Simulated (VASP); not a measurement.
# Ba4Bi4Au3 (a cell with a defect) in VASP: a series of runs

The runs below take Ba4Bi4Au3 (a cell with a defect) through single point, with PBE.

All numbers are computed with VASP 6.6.1; they aren't measurements. Logs are shortened: lines on timing, memory, paths and dates and some standing lists are left out, and cuts for length are marked.

### 1 The crystal as given

The cell holds a defect, 11 atoms: a = 8.419 Å, b = 5.112 Å, c = 10.439 Å, α = 73.51°, β = 72.98°, γ = 92.32°.

The cell was built by a generator and needn't be a form met in nature.

### 2 Single point, PBE

Contents of INCAR:

```
SYSTEM = Ba4Bi4Au3
PREC = Accurate
ENCUT = 520
EDIFF = 1E-7
ISMEAR = -1
SIGMA = 0.1
LREAL = .False.
LASPH = .True.
NELM = 100
ALGO = Fast
ISIF = 2
LWAVE = .False.
LCHARG = .False.
GGA = PE
NBANDS = 78
```

Contents of KPOINTS:

```
Automatic mesh
0
Gamma
  2 3 2
  0 0 0
```

Contents of POSCAR:

```
Ba4Bi4Au3
1.0
    7.3625290000      4.0571060000     -0.4698800000
   -2.6384310000      4.3762450000      0.1508590000
    1.7750400000      4.2072290000      9.3869790000
Bi Au Ba
4 3 4
Direct
    0.3084428824      0.6161594219      0.7471304610
    0.7955667839      0.1258096346      0.7559235410
    0.2119430128      0.8847919788      0.2427139711
    0.7068111334      0.3832430289      0.2496500477
    0.4925506148      0.5024552141      0.0042355258
    0.2407749408      0.2490493322      0.4979200439
    0.7490582195      0.7510480083      0.5014971403
    0.0496590486      0.3743519668      0.2431971383
    0.5424582702      0.8780222865      0.2471992031
    0.4639811956      0.1306032501      0.7468077651
    0.9510685989      0.6086701032      0.7507148732
```

Potentials or basis: VASP PAW PBE potentials, release 64 (Bi_d, Au, Ba_sv).

Started as:

```
cat potpaw_PBE.64/Bi_d/POTCAR potpaw_PBE.64/Au/POTCAR potpaw_PBE.64/Ba_sv/POTCAR > POTCAR
mpirun -np 1 vasp_std > vasp.out
```

OUTCAR:

```text
SYSTEM = Ba4Bi4Au3
   PREC = Accurate
   ENCUT = 520
   EDIFF = 1E-7
   ISMEAR = -1
   LREAL = .False.
   LASPH = .True.
   NELM = 100
   ISIF = 2
   GGA = PE

 ion  position               nearest neighbor table
   1  0.308  0.616  0.747-  10 2.85  10 2.89  11 3.00   5 3.40   6 3.71   7 3.75   6 3.76
   2  0.796  0.126  0.756-  11 2.73  10 2.82  11 3.00   7 3.65   5 3.76
   3  0.212  0.885  0.243-   9 2.80   8 2.89   8 2.90   5 3.64   6 3.64   6 3.71
   4  0.707  0.383  0.250-   8 2.87   9 2.89   9 2.93   5 3.48   7 3.65   7 3.72
   5  0.493  0.502  0.004-   1 3.40   4 3.48   9 3.60  10 3.62   3 3.64   9 3.69   8 3.74  10 3.76
                             2 3.76  11 3.90
   6  0.241  0.249  0.498-   8 3.42  10 3.56   3 3.64   3 3.71   1 3.71   1 3.76   9 3.78  11 3.78
                            11 3.95   9 4.03
   7  0.749  0.751  0.501-  11 3.44   9 3.51   4 3.65   2 3.65  10 3.68   4 3.72   1 3.75   8 3.78
                            10 3.96   8 4.09
   8  0.050  0.374  0.243-   4 2.87   3 2.89   3 2.90   6 3.42   5 3.74   7 3.78   7 4.09
   9  0.542  0.878  0.247-   3 2.80   4 2.89   4 2.93   7 3.51   5 3.60   5 3.69   6 3.78   6 4.03

  10  0.464  0.131  0.747-   2 2.82   1 2.85   1 2.89   6 3.56   5 3.62   7 3.68   5 3.76   7 3.96
                            11 4.70
  11  0.951  0.609  0.751-   2 2.73   1 3.00   2 3.00   7 3.44   6 3.78   5 3.90   6 3.95  10 4.70

  LATTYP: Found a triclinic cell.
 ALAT       =    16.6879964745
 B/A-ratio  =     1.0425974747
 C/A-ratio  =     1.2042149317
 COS(alpha) =     0.0195506490
 COS(beta)  =     0.5935171774
 COS(gamma) =     0.8132240778

  Lattice vectors:

 A1 = (  10.3115870000,   8.2832280000, -10.1758800000)
 A2 = (  12.0866270000,  12.4904570000,  -0.7889010000)
 A3 = (   3.8124490000,  -4.3573520000, -19.2438380000)

Analysis of symmetry for initial positions (statically):
=====================================================================
 Subroutine PRICEL returns:
 Original cell was already a primitive cell.

 Routine SETGRP: Setting up the symmetry group for a
 triclinic supercell.

 Subroutine GETGRP returns: Found  1 space group operations
 (whereof  1 operations were pure point group operations)
 out of a pool of  2 trial point group operations.

The static configuration has the point symmetry C_1 .

Analysis of symmetry for dynamics (positions and initial velocities):
=====================================================================
 Subroutine PRICEL returns:
 Original cell was already a primitive cell.

 Routine SETGRP: Setting up the symmetry group for a
 triclinic supercell.

 Subroutine GETGRP returns: Found  1 space group operations
 (whereof  1 operations were pure point group operations)
 out of a pool of  2 trial point group operations.

The dynamic configuration has the point symmetry C_1 .

 Subroutine INISYM returns: Found  1 space group operations
 (whereof  1 operations are pure point group operations),
 and found     1 'primitive' translations

----------------------------------------------------------------------------------------

                                     Primitive cell

  volume of cell :     408.2119

  direct lattice vectors                    reciprocal lattice vectors
     7.362529000  4.057106000 -0.469880000     0.099078495  0.061327650 -0.046222300
    -2.638431000  4.376245000  0.150859000    -0.098137415  0.171347183 -0.058240143
     1.775040000  4.207229000  9.386979000     0.006536705  0.000316116  0.105152799

  length of vectors
     8.419485114  5.112298591 10.438722029     0.125356012  0.205870648  0.105356251

  position of ions in fractional coordinates (direct lattice)
     0.308442882  0.616159422  0.747130461
     0.795566784  0.125809635  0.755923541
     0.211943013  0.884791979  0.242713971
     0.706811133  0.383243029  0.249650048
     0.492550615  0.502455214  0.004235526
     0.240774941  0.249049332  0.497920044
     0.749058220  0.751048008  0.501497140
     0.049659049  0.374351967  0.243197138
     0.542458270  0.878022286  0.247199203
     0.463981196  0.130603250  0.746807765
     0.951068599  0.608670103  0.750714873

  ion indices of the primitive-cell ions
   primitive index   ion index
                 1           1
                 2           2
                 3           3
                 4           4
                 5           5
                 6           6
                 7           7
                 8           8
                 9           9
                10          10
                11          11

----------------------------------------------------------------------------------------

 KPOINTS: Automatic mesh

Automatic generation of k-mesh.
 Grid dimensions read from file:
 generate k-points for:    2    3    2

 Generating k-lattice:

  Cartesian coordinates                     Fractional coordinates (reciprocal lattice)
     0.049539247  0.030663825 -0.023111150     0.500000000  0.000000000  0.000000000
    -0.032712472  0.057115728 -0.019413381    -0.000000000  0.333333333 -0.000000000
     0.003268353  0.000158058  0.052576399     0.000000000  0.000000000  0.500000000

  Length of vectors
     0.062678006  0.068623549  0.052678125

  Shift w.r.t. Gamma in fractional coordinates (k-lattice)
     0.000000000  0.000000000  0.000000000

 Subroutine IBZKPT returns following result:
 ===========================================

 Found      8 irreducible k-points:

 Following reciprocal coordinates:
            Coordinates               Weight
  0.000000  0.000000  0.000000      1.000000
  0.500000  0.000000  0.000000      1.000000
 -0.000000  0.333333 -0.000000      2.000000
  0.500000  0.333333  0.000000      2.000000
  0.000000  0.000000  0.500000      1.000000
  0.500000  0.000000  0.500000      1.000000
 -0.000000  0.333333  0.500000      2.000000
  0.500000  0.333333  0.500000      2.000000
   k-points           NKPTS =      8   k-points in BZ     NKDIM =      8   number of bands    NBANDS=     78
   number of dos      NEDOS =    301   number of ions     NIONS =     11
   total plane-waves  NPLWV = 204800
   dimension x,y,z NGX =    64 NGY =   40 NGZ =   80
   dimension x,y,z NGXF=   128 NGYF=   80 NGZF=  160
   ions per type =               4   3   4
   NGX,Y,Z   is equivalent  to a cutoff of  12.64, 13.01, 12.74 a.u.
   NGXF,Y,Z  is equivalent  to a cutoff of  25.27, 26.02, 25.48 a.u.
 SYSTEM =  Ba4Bi4Au3
   PREC   = accura    normal or accurate (medium, high low for compatibility)
   ISTART =      0    job   : 0-new  1-cont  2-samecut
   ICHARG =      2    charge: 1-file 2-atom 10-const
   ISPIN  =      1    spin polarized calculation?
   LNONCOLLINEAR =      F non collinear calculations
   LSORBIT =      F    spin-orbit coupling
   LASPH  =      T    aspherical Exc in radial PAW
   ENCUT  =  520.0 eV  38.22 Ry    6.18 a.u.  15.65  9.51 19.41*2*pi/ulx,y,z
   NELM   =    100;   NELMIN=  2; NELMDL= -5     # of ELM steps
   EDIFF  = 0.1E-06   stopping-criterion for ELM
   LREAL  =      F    real-space projection
   EDIFFG = 0.1E-05   stopping-criterion for IOM
   NSW    =      0    number of steps for IOM
   IBRION =     -1    ionic relax: 0-MD 1-quasi-New 2-CG
   NFREE  =      0    steps in history (QN), initial steepest desc. (CG)
   ISIF   =      2    stress and relaxation
   ISYM   =      2    0-nonsym 1-usesym 2-fastsym
   POTIM  = 0.5000    time-step for ionic-motion
   TEBEG  =    0.0;   TEEND  =   0.0 temperature during run
   PSTRESS=    0.0 pullay stress
   NELECT =     133.0000    total number of electrons
   NUPDOWN=      -1.0000    fix difference up-down
   EMIN   =  10.00;   EMAX   =-10.00  energy-range for DOS
   EFERMI =   0.00;   METHOD = LEGACY
   ISMEAR =    -1;   SIGMA  =   0.10  broadening in eV -4-tet -1-fermi 0-gaus
   EFERMI_NEDOS =   21; number of points for ismear=-14 and -15
   IALGO  =     68    algorithm
   IMIX   =      4    mixing-type and parameters
     AMIX     =   0.40;   BMIX     =  1.00
     AMIX_MAG =   1.60;   BMIX_MAG =  1.00
  volume/ion in A,a.u.               =      37.11       250.43
  Fermi-wavevector in a.u.,A,eV,Ry     =   1.126497  2.128771 17.265741  1.268996
  Thomas-Fermi vector in A             =   2.263179
   LORBIT       =      0    0 simple, 1 ext, 2 COOP (PROOUT), +10 PAW based schemes
   GGA     = PE    functional components
   LHFCALC =     F    Hartree Fock is set to
   AEXX    =    0.0000 exact exchange contribution
   IVDW    =     0    specifies the selected vdW correction
   LEPSILON=     F    determine dielectric tensor
   LRPA    =     F    only Hartree local field effects (RPA)
 non-spin polarized calculation
 RMM-DIIS sequential band-by-band and
  energy-cutoff  :      520.00
  volume of cell :      408.21
 maximum number of plane-waves:     11012
 NGX is ok and might be reduce to    64
   NGX = 31   NGY = 19   NGZ = 39

 number of electron     133.0000001 magnetization

 Free energy of the ion-electron system (eV)
  ---------------------------------------------------
  ext. energy  EPLUGINS =         0.00000000
  ---------------------------------------------------
  free energy    TOTEN  =       -26.97630012 eV

  energy without entropy =      -26.74415416  energy(sigma->0) =      -26.86022714

 E-fermi :   3.6347     XC(G=0):  -8.8643

 val. band max:        3.5606680650   @ k =   0.5000   0.3333   0.5000
 cond. band min:       3.6810812802   @ k =   0.5000   0.3333   0.0000
 fundamental gap:      0.1204132152
 Fermi energy:         3.6347462798

 k-point     1 :       0.0000    0.0000    0.0000
  band No.  band energies     occupation
      1     -24.0666      2.00000
      2     -24.0100      2.00000
      3     -23.8987      2.00000
      4     -23.8890      2.00000
      5     -18.9882      2.00000
      6     -18.9537      2.00000
[... 70 lines left out ...]
     77       6.8251      0.00000
     78       7.0944      0.00000
[... 565 lines left out ...]
     77       6.7734      0.00000
     78       6.9751      0.00000

------------------------ aborting loop because EDIFF is reached ----------------------------------------

  FORCE on cell =-STRESS in cart. coord.  units (eV):
  Direction    XX          YY          ZZ          XY          YZ          ZX
  --------------------------------------------------------------------------------------
  -------------------------------------------------------------------------------------
  Total       43.0698903     48.6397489    -13.5543951      0.1193988     -0.0565577     -1.9065887
  in kB      169.0435778    190.9045302    -53.1991940      0.4686244     -0.2219816     -7.4831066
  external PRESSURE =     102.2496380 kB  Pullay stress =       0.0000000 kB

 VOLUME and BASIS-vectors are now :
 -----------------------------------------------------------------------------
  energy-cutoff  :      520.00
  volume of cell :      408.21
      direct lattice vectors                 reciprocal lattice vectors
     7.362529000  4.057106000 -0.469880000     0.099078495  0.061327650 -0.046222300
    -2.638431000  4.376245000  0.150859000    -0.098137415  0.171347183 -0.058240143
     1.775040000  4.207229000  9.386979000     0.006536705  0.000316116  0.105152799

 POSITION                                       TOTAL-FORCE (eV/Angst)
 -----------------------------------------------------------------------------------
      1.97141      7.09120      6.96132        -0.500876     -0.000259     -0.060841
      6.86724      6.95862      6.74100         1.805024     -2.119890     -0.150022
     -0.34320      5.75310      2.31224        -1.213331     -0.459515      0.232093
      4.63590      5.59511      2.06916        -0.969143     -0.078293      0.184689
      2.30824      4.21502     -0.11588        -0.016014     -0.027981     -0.016444
      1.99944      4.16161      4.59840         0.026049      0.040043      0.069672
      4.42355      8.43569      4.46888        -0.042793      0.008337     -0.043272
     -0.19040      2.86291      2.31603         0.672264      0.188500     -0.015474
      2.11605      7.08328      2.19802         1.335345      0.249187      0.076313
      4.39710      5.59596      6.81196        -0.531598     -0.509104     -0.163262
      6.72888      9.68071      6.69188        -0.564928      2.708975     -0.113452
 -----------------------------------------------------------------------------------
    total drift:                               -0.000442      0.000433      0.001277

  FREE ENERGIE OF THE ION-ELECTRON SYSTEM (eV)
  ---------------------------------------------------
  free  energy   TOTEN  =       -26.9763001246 eV

  energy  without entropy=      -26.7441541601  energy(sigma->0) =      -26.86022714
```

Run time: 9 min. Hardware: 1 thread of Intel Xeon Platinum 8488C (Sapphire Rapids), shared host; peak memory 0.58 GiB.

What came out:

```yaml
Free_energy: -26.9763 eV
Pressure: 10.2 GPa
Largest_force: 2.788 eV/Å
Band_gap_on_the_k_mesh: none (metal or under the smearing width)
```

Forces on the atoms (eV/Å):
```
Bi  -0.501  0.000 -0.061
Bi   1.805 -2.120 -0.150
Bi  -1.213 -0.460  0.232
Bi  -0.969 -0.078  0.185
Au  -0.016 -0.028 -0.016
Au   0.026  0.040  0.070
Au  -0.043  0.008 -0.043
Ba   0.672  0.189 -0.015
Ba   1.335  0.249  0.076
Ba  -0.532 -0.509 -0.163
Ba  -0.565  2.709 -0.113
```

Caveat: the k mesh is coarse (spacing up to 0.43 Å⁻¹), so the values aren't converged; spin-orbit coupling is left out, which moves the levels of the heavy elements.

### 3 Single point, PBE

Contents of INCAR:

```
PREC = Accurate ; ENCUT = 520
EDIFF = 1E-6 ; ISMEAR = -1
SIGMA = 0.1 ; LREAL = F
LASPH = T ; NELM = 100
ALGO = Fast ; ISIF = 2
LWAVE = F ; LCHARG = F
GGA = PE ; NBANDS = 78
```

Contents of KPOINTS:

```
Automatic mesh
0
Gamma
  2 3 2
```

Contents of POSCAR:

```
Ba4Bi4Au3
1.0
    7.3625290000      4.0571060000     -0.4698800000
   -2.6384310000      4.3762450000      0.1508590000
    1.7750400000      4.2072290000      9.3869790000
Bi Au Ba
4 3 4
Direct
    0.3121532518      0.6071695707      0.7452207548
    0.7938570457      0.1284857269      0.7555278775
    0.2117440322      0.8842162710      0.2403715086
    0.7064518106      0.3892716081      0.2483782537
    0.4884270256      0.5022393808      0.0079168985
    0.2320381683      0.2432282544      0.5027713307
    0.7519617933      0.7533707771      0.5006057908
    0.0576782121      0.3759042793      0.2410734374
    0.5483936290      0.8718601273      0.2469802320
    0.4649628746      0.1408030898      0.7463502733
    0.9482183821      0.6097172872      0.7515631507
```

Potentials or basis: VASP PAW PBE potentials, release 64 (Bi_d, Au, Ba_sv).

Started as:

```
cat potpaw_PBE.64/Bi_d/POTCAR potpaw_PBE.64/Au/POTCAR potpaw_PBE.64/Ba_sv/POTCAR > POTCAR
mpirun -np 1 vasp_std > vasp.out
```

Run time: 5.9 min. Hardware: 1 thread of Intel Xeon Platinum 8488C (Sapphire Rapids), shared host; peak memory 0.6 GiB.

The run converged. Its results:

* Free energy: -26.8644 eV
* Pressure: 10.3 GPa
* Largest force: 3.016 eV/Å
* Band gap on the k mesh: none (metal or under the smearing width)

Forces in eV/Å, atoms in the order of the input:
```
Bi  -1.847  1.146 -0.010
Bi   2.016 -2.166 -0.195
Bi  -0.534  0.094  0.116
Bi   0.215 -0.441  0.092
Au  -0.013 -0.047 -0.018
Au   0.050  0.066  0.126
Au  -0.066 -0.012 -0.052
Ba  -0.019 -0.353  0.021
Ba   0.150  0.601  0.166
Ba   0.365 -1.888 -0.173
Ba  -0.318  2.998 -0.073
```

Stress tensor (GPa, compression positive):
```
17.49 -1.72 -0.78
-1.72 18.69  0.08
-0.78  0.08 -5.25
```

Levels at points of the mesh, in eV from the Fermi level:
```tsv
k point	band 64	band 65	band 66	band 67	band 68	band 69
(0.00, 0.00, 0.00)	-0.88	-0.81	-0.33	0.07	0.27	0.44
(0.50, 0.00, 0.00)	-0.73	-0.61	-0.39	-0.35	0.15	0.26
(0.00, 0.00, 0.50)	-1.03	-0.87	0.14	0.32	0.63	0.76
(0.50, 0.00, 0.50)	-0.81	-0.71	-0.46	-0.23	0.51	0.79
```

Caveat: the k mesh is coarse (spacing up to 0.43 Å⁻¹), so the values aren't converged; spin-orbit coupling is left out, which moves the levels of the heavy elements.

### 4 Single point, PBE

Contents of INCAR:

```
PREC = Accurate
ENCUT = 520
EDIFF = 1E-6
ISMEAR = -1
SIGMA = 0.1
LREAL = F
LASPH = T
NELM = 100
ALGO = Fast
ISIF = 2
LWAVE = F
LCHARG = F
GGA = PE
NBANDS = 78
```

KPOINTS is that of step 3.

Contents of POSCAR:

```
Ba4Bi4Au3
1.0
    7.3625290000      4.0571060000     -0.4698800000
   -2.6384310000      4.3762450000      0.1508590000
    1.7750400000      4.2072290000      9.3869790000
Bi Au Ba
4 3 4
Direct
    0.3146019987      0.6019283004      0.7434930754
    0.7928947031      0.1270437284      0.7551254427
    0.2111901123      0.8841227195      0.2384326353
    0.7060253487      0.3937792816      0.2473670222
    0.4848660056      0.5020101226      0.0110611831
    0.2245682898      0.2382338190      0.5070268541
    0.7544174186      0.7554145133      0.4997994114
    0.0643448607      0.3766256414      0.2393038267
    0.5539909214      0.8673282575      0.2469958632
    0.4650763390      0.1461058139      0.7457776025
    0.9473705568      0.6162390860      0.7521639566
```

Started as:

```
cat potpaw_PBE.64/Bi_d/POTCAR potpaw_PBE.64/Au/POTCAR potpaw_PBE.64/Ba_sv/POTCAR > POTCAR
mpirun -np 1 vasp_std > vasp.out
```

It took 5.9 min on 1 thread of Intel Xeon Platinum 8488C (Sapphire Rapids), shared host; peak memory 0.6 GiB.

Results (log left out):

```
Free energy            : -26.7336 eV
Pressure               : 10.4 GPa
Largest force          : 3.283 eV/Å
Band gap on the k mesh : none (metal or under the smearing width)
```

Forces in eV/Å, atoms in the order of the input:
```
Bi  -2.738  1.811  0.013
Bi   1.810 -1.438 -0.228
Bi   0.088  0.501  0.015
Bi   1.231 -0.804  0.027
Au  -0.004 -0.052 -0.024
Au   0.065  0.083  0.173
Au  -0.075 -0.021 -0.055
Ba  -0.572 -0.721  0.064
Ba  -0.948  0.917  0.229
Ba   1.102 -2.609 -0.173
Ba   0.042  2.333 -0.040
```

Stress tensor (GPa, compression positive):
```
18.22 -3.32 -0.82
-3.32 18.18  0.18
-0.82  0.18 -5.17
```

Levels at points of the mesh, in eV from the Fermi level:
| k point | band 64 | band 65 | band 66 | band 67 | band 68 | band 69 |
| --- | --- | --- | --- | --- | --- | --- |
| (0.00, 0.00, 0.00) | -0.86 | -0.80 | -0.33 | 0.07 | 0.28 | 0.43 |
| (0.50, 0.00, 0.00) | -0.73 | -0.54 | -0.35 | -0.30 | 0.17 | 0.27 |
| (0.00, 0.00, 0.50) | -0.97 | -0.88 | 0.15 | 0.32 | 0.62 | 0.74 |
| (0.50, 0.00, 0.50) | -0.82 | -0.65 | -0.41 | -0.18 | 0.50 | 0.81 |

Caveat: the k mesh is coarse (spacing up to 0.43 Å⁻¹), so the values aren't converged; spin-orbit coupling is left out, which moves the levels of the heavy elements.
